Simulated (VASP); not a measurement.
Bulk AlAs (zinc blende), without surfaces or vacuum, strained in the (001) plane along one face diagonal of the cubic cell. The other in-plane diagonal is held at its unstrained length, and the normal axis and ions are relaxed with PBEsol. Gaps from mBJ with SOC in VASP (PAW), over mesh and path in the strained cell's folded zone.

```json
[
 {"strain (%)": "-1", "gap (eV)": "2.050"},
 {"strain (%)": "+1", "gap (eV)": "2.006"}
]
```

### Question
Take the line through the two rows and predict the gap at +2 %.

### Answer
The slope is -0.022 eV per cent, which gives 2.028 + (-0.022)(+2) = 1.98 eV. The run gave 1.94 eV, which lies below the line.

The compound is AlAs in the zinc blende structure.
